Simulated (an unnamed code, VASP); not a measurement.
# Cross-check of Pt between VASP and the unnamed code, part 3 of 3

Wanted: the spread between two codes on one cell, functional and k mesh. The cell is taken from a series of runs on this material, whose earlier steps may have relaxed, scaled, displaced or heated it; both programs get it as it stands.

VASP 6.6.1 and the unnamed code.

So far: Set-up; the unnamed code: zone-centre phonons, PBEsol; VASP: zone-centre phonons, PBEsol.

## Step 3: VASP: zone-centre phonons, PBEsol (continued)

Level of this step: PBEsol; plane waves and PAW (Pt) (VASP).

Numbers of over 12 decimals in the logs are rounded to 6 here.

OUTCAR, selected parts (step 3):

```text
ion  position               nearest neighbor table
   1  0.000  0.000  0.796-   2 2.66   2 2.66   2 2.66   2 2.66   3 2.76   4 2.76   4 2.76   3 2.76

  LATTYP: Found a simple tetragonal cell.
 ALAT       =     3.7619273613
 C/A-ratio  =     8.4105780046

 Subroutine GETGRP returns: Found 16 space group operations
 (whereof  8 operations were pure point group operations)

The static configuration has the point symmetry C_4v.
 The point group associated with its full space group is D_4h.

 Found     21 irreducible k-points:

   k-points           NKPTS =     21   k-points in BZ     NKDIM =     21   number of bands    NBANDS=     37

   dimension x,y,z NGX =    28 NGY =   28 NGZ =  240
   dimension x,y,z NGXF=    56 NGYF=   56 NGZF=  480

   ENCUT  =  500.0 eV  36.75 Ry    6.06 a.u.   6.86  6.86 57.69*2*pi/ulx,y,z

   NELECT =      60.0000    total number of electrons

 k-points in reciprocal lattice and weights: Automatic mesh
   0.00000000  0.00000000  0.00000000       0.010
   0.10000000  0.00000000  0.00000000       0.040
   0.20000000  0.00000000  0.00000000       0.040
   0.30000000  0.00000000  0.00000000       0.040
   0.40000000  0.00000000  0.00000000       0.040
   0.50000000  0.00000000  0.00000000       0.020
   0.10000000  0.10000000  0.00000000       0.040
   0.20000000  0.10000000  0.00000000       0.080
   0.30000000  0.10000000  0.00000000       0.080
[...]
0.50000000  0.40000000  0.00000000       0.040
   0.50000000  0.50000000  0.00000000       0.010

 average (electrostatic) potential at core
       1 -75.9377       2 -75.9345       3 -76.5433       4 -76.5433       5 -75.9377
       6 -75.9345

  Total       -0.2014184     -0.2014184     -0.1473072      0.0000000      0.0000000      0.0000000
  in kB       -0.7206970     -0.7206970     -0.5270810      0.0000000      0.0000000      0.0000000
  external PRESSURE =      -0.6561583 kB  Pullay stress =       0.0000000 kB

  energy-cutoff  :      500.00
  volume of cell :      447.77
      direct lattice vectors                 reciprocal lattice vectors
     0.000000000 -3.761927361  0.000000000     0.000000000 -0.265821188  0.000000000
    -3.761927361  0.000000000  0.000000000    -0.265821188  0.000000000  0.000000000
     0.000000000  0.000000000-31.639983520     0.000000000  0.000000000 -0.031605579

 POSITION                                       TOTAL-FORCE (eV/Angst)
 -----------------------------------------------------------------------------------
      0.00000      0.00000    -25.19792        -0.000000      0.000000      0.009230
     -1.88096     -1.88096    -25.19917         0.000000      0.000000      0.009558
     -1.88096      0.00000    -23.17998        -0.000000     -0.000000     -0.000000
      0.00000     -1.88096    -23.17998        -0.000000      0.000000     -0.000000
      0.00000      0.00000    -21.16204        -0.000000      0.000000     -0.009230
     -1.88096     -1.88096    -21.16079         0.000000     -0.000000     -0.009558
 -----------------------------------------------------------------------------------
    total drift:                               -0.000000     -0.000000      0.000057

 Eigenvectors and eigenvalues of the dynamical matrix
 ----------------------------------------------------

   1 f  =    6.041861 THz    37.962129 2PiTHz  201.534775 cm-1    24.987116 meV
             X         Y         Z           dx          dy          dz
      0.000000  0.000000-25.197922    -0.121867   -0.075346    0.000000
     -1.880964 -1.880964-25.199173     0.121343    0.075022    0.000000
     -1.880964  0.000000-23.179984     0.576848   -0.356001   -0.000000
      0.000000 -1.880964-23.179984    -0.575806    0.356645    0.000000
      0.000000  0.000000-21.162045    -0.121867   -0.075346    0.000000
     -1.880964 -1.880964-21.160794     0.121343    0.075022    0.000000

   2 f  =    6.041861 THz    37.962129 2PiTHz  201.534775 cm-1    24.987116 meV
             X         Y         Z           dx          dy          dz
      0.000000  0.000000-25.197922    -0.075346    0.121867    0.000000
     -1.880964 -1.880964-25.199173     0.075022   -0.121343   -0.000000
     -1.880964  0.000000-23.179984     0.356645    0.575806    0.000000
      0.000000 -1.880964-23.179984    -0.356001   -0.576848   -0.000000
      0.000000  0.000000-21.162045    -0.075346    0.121867   -0.000000
     -1.880964 -1.880964-21.160794     0.075022   -0.121343    0.000000

   3 f  =    5.214982 THz    32.766700 2PiTHz  173.953083 cm-1    21.567424 meV
             X         Y         Z           dx          dy          dz
      0.000000  0.000000-25.197922    -0.000000    0.000000   -0.289121
     -1.880964 -1.880964-25.199173     0.000000   -0.000000   -0.288305
     -1.880964  0.000000-23.179984     0.000000    0.000000    0.577312
      0.000000 -1.880964-23.179984    -0.000000   -0.000000    0.577312
      0.000000  0.000000-21.162045     0.000000   -0.000000   -0.289121
     -1.880964 -1.880964-21.160794    -0.000000    0.000000   -0.288305

   4 f  =    4.627273 THz    29.074016 2PiTHz  154.349228 cm-1    19.136857 meV
             X         Y         Z           dx          dy          dz
      0.000000  0.000000-25.197922    -0.162094   -0.473208    0.000000
     -1.880964 -1.880964-25.199173     0.161964    0.472828   -0.000000
     -1.880964  0.000000-23.179984     0.000000   -0.000000   -0.000000
      0.000000 -1.880964-23.179984    -0.000000   -0.000000    0.000000
      0.000000  0.000000-21.162045     0.162094    0.473208   -0.000000
     -1.880964 -1.880964-21.160794    -0.161964   -0.472828   -0.000000

   5 f  =    4.627273 THz    29.074016 2PiTHz  154.349228 cm-1    19.136857 meV
             X         Y         Z           dx          dy          dz
      0.000000  0.000000-25.197922     0.473208   -0.162094    0.000000
     -1.880964 -1.880964-25.199173    -0.472828    0.161964   -0.000000
     -1.880964  0.000000-23.179984     0.000000    0.000000   -0.000000
      0.000000 -1.880964-23.179984    -0.000000   -0.000000    0.000000
      0.000000  0.000000-21.162045    -0.473208    0.162094   -0.000000
     -1.880964 -1.880964-21.160794     0.472828   -0.161964   -0.000000

   6 f  =    4.507243 THz    28.319842 2PiTHz  150.345441 cm-1    18.640451 meV
             X         Y         Z           dx          dy          dz
      0.000000  0.000000-25.197922    -0.196560    0.437297    0.000000
     -1.880964 -1.880964-25.199173     0.196299   -0.436716   -0.000000
     -1.880964  0.000000-23.179984    -0.082634   -0.184994   -0.000000
      0.000000 -1.880964-23.179984     0.083153    0.183841    0.000000
      0.000000  0.000000-21.162045    -0.196560    0.437297   -0.000000
     -1.880964 -1.880964-21.160794     0.196299   -0.436716   -0.000000

   7 f  =    4.507243 THz    28.319842 2PiTHz  150.345441 cm-1    18.640451 meV
             X         Y         Z           dx          dy          dz
      0.000000  0.000000-25.197922    -0.437297   -0.196560    0.000000
     -1.880964 -1.880964-25.199173     0.436716    0.196299    0.000000
     -1.880964  0.000000-23.179984    -0.183841    0.083153    0.000000
      0.000000 -1.880964-23.179984     0.184994   -0.082634    0.000000
      0.000000  0.000000-21.162045    -0.437297   -0.196560    0.000000
     -1.880964 -1.880964-21.160794     0.436716    0.196299   -0.000000

   8 f  =    3.682125 THz    23.135476 2PiTHz  122.822479 cm-1    15.228040 meV
             X         Y         Z           dx          dy          dz
      0.000000  0.000000-25.197922    -0.000000    0.000000    0.000000
     -1.880964 -1.880964-25.199173     0.000000    0.000000    0.000000
     -1.880964  0.000000-23.179984    -0.000000   -0.000000    0.707107
      0.000000 -1.880964-23.179984    -0.000000   -0.000000   -0.707107
      0.000000  0.000000-21.162045    -0.000000    0.000000   -0.000000
     -1.880964 -1.880964-21.160794     0.000000   -0.000000   -0.000000

   9 f  =    3.294538 THz    20.700191 2PiTHz  109.893948 cm-1    13.625107 meV
             X         Y         Z           dx          dy          dz
      0.000000  0.000000-25.197922     0.287691    0.013540    0.000000
     -1.880964 -1.880964-25.199173     0.289046    0.013604    0.000000
     -1.880964  0.000000-23.179984    -0.576201   -0.027165   -0.000000
      0.000000 -1.880964-23.179984    -0.577197   -0.027118    0.000000
      0.000000  0.000000-21.162045     0.287691    0.013540   -0.000000
     -1.880964 -1.880964-21.160794     0.289046    0.013604   -0.000000

  10 f  =    3.294538 THz    20.700191 2PiTHz  109.893948 cm-1    13.625107 meV
             X         Y         Z           dx          dy          dz
      0.000000  0.000000-25.197922     0.013540   -0.287691   -0.000000
     -1.880964 -1.880964-25.199173     0.013604   -0.289046    0.000000
     -1.880964  0.000000-23.179984    -0.027118    0.577197    0.000000
      0.000000 -1.880964-23.179984    -0.027165    0.576201   -0.000000
      0.000000  0.000000-21.162045     0.013540   -0.287691   -0.000000
     -1.880964 -1.880964-21.160794     0.013604   -0.289046    0.000000

  11 f  =    3.205022 THz    20.137748 2PiTHz  106.908033 cm-1    13.254901 meV
             X         Y         Z           dx          dy          dz
      0.000000  0.000000-25.197922     0.000000   -0.000000   -0.501136
     -1.880964 -1.880964-25.199173     0.000000   -0.000000   -0.498861
     -1.880964  0.000000-23.179984    -0.000000    0.000000   -0.000000
      0.000000 -1.880964-23.179984    -0.000000    0.000000   -0.000000
      0.000000  0.000000-21.162045     0.000000   -0.000000    0.501136
     -1.880964 -1.880964-21.160794     0.000000   -0.000000    0.498861

  12 f  =    2.636607 THz    16.566291 2PiTHz   87.947744 cm-1    10.904126 meV
             X         Y         Z           dx          dy          dz
      0.000000  0.000000-25.197922    -0.000000   -0.000000    0.499787
     -1.880964 -1.880964-25.199173    -0.000000   -0.000000   -0.500213
     -1.880964  0.000000-23.179984     0.000000    0.000000    0.000493
      0.000000 -1.880964-23.179984     0.000000    0.000000    0.000493
      0.000000  0.000000-21.162045     0.000000    0.000000    0.499787
     -1.880964 -1.880964-21.160794     0.000000    0.000000   -0.500213

  13 f  =    1.514568 THz     9.516311 2PiTHz   50.520546 cm-1     6.263747 meV
             X         Y         Z           dx          dy          dz
      0.000000  0.000000-25.197922    -0.085633   -0.492408    0.000000
     -1.880964 -1.880964-25.199173    -0.085702   -0.492804   -0.000000
     -1.880964  0.000000-23.179984     0.000000    0.000000   -0.000000
      0.000000 -1.880964-23.179984     0.000000    0.000000    0.000000
      0.000000  0.000000-21.162045     0.085633    0.492408   -0.000000
     -1.880964 -1.880964-21.160794     0.085702    0.492804    0.000000
    [... 43 further lines ...]
      0.000000  0.000000-21.162045     0.000000    0.000000   -0.408194
     -1.880964 -1.880964-21.160794     0.000000    0.000000   -0.408249

 ELASTIC MODULI CONTR FROM IONIC RELAXATION (kBar)
 Direction    XX          YY          ZZ          XY          YZ          ZX
 --------------------------------------------------------------------------------
 XX        -247.1928   -247.1928   -344.4346      0.0000     -0.0000     -0.0000
 YY        -247.1928   -247.1928   -344.4346      0.0000     -0.0000     -0.0000
 ZZ        -344.4346   -344.4346   -479.9309      0.0000     -0.0000     -0.0000
 XY           0.0000      0.0000      0.0000      0.0000      0.0000      0.0000
 YZ          -0.0000     -0.0000     -0.0000      0.0000    -99.1620      0.0000
 ZX          -0.0000     -0.0000     -0.0000      0.0000      0.0000   -105.8150
 --------------------------------------------------------------------------------
```

## Step 4: Side by side

Known differences besides the potentials themselves: the unnamed code cuts the interaction across the vacuum, VASP repeats the sheet without a dipole correction; the data sets hold 108 valence electrons in the unnamed code (on its PAW soft_1 files) and 60 in VASP; the cutoff is 420 eV in the unnamed code and 500 eV in VASP; the unnamed code makes its cores anew for this functional, VASP keeps those of its PBE data sets. Total energies have different zeros and are not compared.

Both answers:

| quantity | unnamed code | VASP | difference |
| --- | --- | --- | --- |
| optical mode 1 (cm⁻¹) | 16.9 | 30.4 | -13.5 |
| optical mode 2 to 3 (cm⁻¹) | 50.7 | 50.5 | +0.30 % |
| optical mode 4 (cm⁻¹) | 87.9 | 87.9 | -0.01 % |
| optical mode 5 (cm⁻¹) | 107.0 | 106.9 | +0.12 % |
| optical mode 6 to 7 (cm⁻¹) | 110.2 | 109.9 | +0.30 % |
| optical mode 8 (cm⁻¹) | 123.4 | 122.8 | +0.49 % |
| optical mode 9 to 10 (cm⁻¹) | 149.0 | 150.3 | -0.87 % |
| optical mode 11 to 12 (cm⁻¹) | 154.8 | 154.3 | +0.32 % |
| optical mode 13 (cm⁻¹) | 174.2 | 174.0 | +0.16 % |
| optical mode 14 to 15 (cm⁻¹) | 202.0 | 201.5 | +0.22 % |

Modes are paired by rising frequency, not by their patterns, so a pair may set unlike modes beside each other; they are those without the splitting of longitudinal modes. Where the cell holds vacuum, a pressure given here is an average over it and none of the material.

## Step 5: Outcome

```yaml
r_m_s_difference_of_the_optical_zone_centre_modes_each_program_s_sorted_by_frequency_zone_centre_phonons_pbesol: 3.5 cm⁻¹
difference_in_optical_mode_9_to_10_zone_centre_phonons_pbesol: -0.9 %
```

**Reading.** The r.m.s. difference of the optical zone-centre modes, each program's sorted by frequency is 3.5 cm⁻¹ (zone-centre phonons, PBEsol). The data sets hold unlike numbers of valence electrons (108 in the unnamed code and 60 in VASP), so part of the differences may come from the potentials. Among the rows given in per cent, the largest difference of the zone-centre phonons, PBEsol pair is in optical mode 9 to 10, -0.9 %. What causes the difference of the zone-centre phonons, PBEsol pair stays open here. Such differences can come from data sets, numerical settings and the points named under the comparisons, not from the functional's error against experiment.

Wall times of the underlying runs (DFPT phonons, PBEsol, Pt, 6 atoms, k-mesh 10×10×1), on shared hosts:

| program | cutoff | hardware | wall time |
| --- | --- | --- | --- |
| VASP | 500 eV | 2 MPI ranks of AMD EPYC 7R43 (Zen 3) | not given |
| unnamed code | 420 eV | 4 threads of Arm Neoverse V2 | 8.9 min |

[Lines on the potential files, build, host, timing and source positions are cut from VASP's logs without a mark.]

[Logs are printed without paths, hosts, clocks, repeated set-up lines and the standing remarks that a program may print on its own settings, such as how far it seeks lower states.]

[Hosts, paths, dates, database ids (printed as entryN), source tags and the programs' standing remarks are cut or masked in the printed files.]

[VASP runs that did not converge can be left out without a line of their own.]
